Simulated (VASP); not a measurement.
Method: PBEsol GGA, VASP's PBE PAW potentials (set 64) (plane waves; VASP).

A VASP calculation is set up with these files.

### POSCAR
```
GaAs
1
    0.0000000000     2.5475408633     2.5475408633
    2.5475408633     0.0000000000     2.5475408633
    2.5475408633     2.5475408633    -0.0000000000
Ga As
1 1
Direct
  0.0000000000   0.0000000000   0.0000000000
  0.2500000000   0.2500000000   0.2500000000
```

**KPOINTS**
```
Automatic
0
Gamma
  9 9 9
0 0 0
```

**INCAR**
```
ALGO=Normal
EDIFF=1E-6
EDIFFG=-0.02
ENCUT=500
GGA=PS
IBRION=2
ISIF=3
ISMEAR=0
LASPH=.TRUE.
LCHARG=.FALSE.
LMAXMIX=4
LREAL=.FALSE.
LWAVE=.FALSE.
NELM=100
NSW=40
PREC=Accurate
PSTRESS=450
SIGMA=0.05
SYSTEM=GaAs
```

POTCAR, in this order: Ga_d As (PBE.64 set). Program: vasp_std.

Q: What does the run give for the energy per atom (σ→0), without the pressure–volume term?

A: 
| Quantity | Value |
|---|---|
| energy per atom (σ→0) | -3.895 eV/atom |

### OSZICAR
```
...
DAV:   6    -0.786543801429E+01    0.26289E+00   -0.31515E-01  1435   0.160E+01    0.262E+00
DAV:   7    -0.779137141470E+01    0.74067E-01   -0.14656E-01  1298   0.444E+00    0.604E-01
DAV:   8    -0.778956189018E+01    0.18095E-02   -0.14490E-02  1078   0.193E+00    0.295E-01
DAV:   9    -0.778959350880E+01   -0.31619E-04   -0.10298E-03  1063   0.326E-01    0.470E-02
DAV:  10    -0.778959021189E+01    0.32969E-05   -0.11576E-04  1149   0.193E-01    0.173E-02
DAV:  11    -0.778960073326E+01   -0.10521E-04   -0.18379E-05  1000   0.594E-02    0.550E-03
DAV:  12    -0.778960069420E+01    0.39057E-07   -0.10023E-06   775   0.186E-02
   1 F= 0.14978261E+01 E0= 0.14978261E+01  d E =0.149783E+01
```

The compound is GaAs in the zinc blende structure. It was relaxed first under an external pressure of 45 GPa. Zinc blende is no longer the stable phase of GaAs at this pressure; the run keeps it by symmetry. With PSTRESS set, F and E0 in the last line of OSZICAR include the pressure–volume term, while the DAV lines give the energy without it.
